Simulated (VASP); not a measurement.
Here is a VASP 6.6.1 calculation.

Contents of INCAR:

```
PREC     = Accurate       # precision mode
ENCUT    = 520            # plane-wave cutoff, eV
EDIFF    = 1E-6           # SCF threshold, eV
ISMEAR   = 0              # smearing method
SIGMA    = 0.2434         # smearing width, eV
LREAL    = F              # projectors in reciprocal space
LASPH    = T              # aspherical terms in the spheres
NELM     = 150            # most SCF steps
ALGO     = Normal         # electronic algorithm
ISIF     = 2              # what is computed and relaxed
LWAVE    = F              # write WAVECAR
LCHARG   = F              # write CHGCAR
ISPIN    = 2              # spin polarisation
MAGMOM   = 4 -4 0 0 0 0   # initial moments
LORBIT   = 11             # projections on sites
LMAXMIX  = 4              # l up to which the mixer works
LDAU     = T              # DFT+U
LDAUTYPE = 2            
LDAUL    = 2 -1 -1        # shell
LDAUU    = 6.34 0 0       # U, eV
LDAUJ    = 0 0 0        
LDAUPRINT= 1            
GGA      = PE             # functional
NBANDS   = 40             # bands
NELECT   = 53.0
```

The input KPOINTS:

```
Automatic mesh
0
Gamma
  5 5 3
  0.5 0 0
```

The input POSCAR:

```
GaFeO
1.0
    3.3124690000      0.0080400000     -0.0028200000
    0.0080180000      3.3015620000     -0.0031470000
   -0.0059760000     -0.0066860000      6.9925950000
Fe O Ga
2 2 2
Direct
    0.9927390000      0.5030500000      0.0702070000
    0.5045260000      0.0109960000      0.9265550000
    0.0064980000      0.9982080000      0.9412870000
    0.5000610000      0.4841730000      0.0700610000
    0.9897900000      0.9961320000      0.2989590000
    0.4974940000      0.5096760000      0.7029450000
```

Potentials or basis: VASP PAW PBE potentials, release 64 (Fe, O, Ga_d).

Launch:

```sh
$ cat potpaw_PBE.64/Fe/POTCAR potpaw_PBE.64/O/POTCAR potpaw_PBE.64/Ga_d/POTCAR > POTCAR
$ mpirun -np 1 vasp_std > vasp.out
```

Q: What does it give for the largest force?

A: 5.164 eV/Å.

Q: Estimate the net moment.

A: -0.02 μB per cell.

Forces on the atoms (eV/Å):
```
Fe   1.389  0.310  1.870
Fe   0.350 -0.611 -1.654
O   -0.358 -0.346 -2.191
O   -1.385  0.567  2.411
Ga   0.039  0.167  4.728
Ga  -0.035 -0.087 -5.163
```

Caveat: the k mesh is coarse (spacing up to 0.38 Å⁻¹), so the values aren't converged; the cell carries a net charge on a neutralising background, which shifts energy and pressure; forces of over 1 eV/Å show positions far from the minimum, so gaps and moduli don't describe the material at rest. The state reached can hang on the start; a lower one may exist.

Timing: the PBE+U single point behind this (6 atoms in its input) took 4.3 min of wall time on one MPI rank of Intel Xeon 6975P-C (Granite Rapids). The host was shared, so the time is rough.
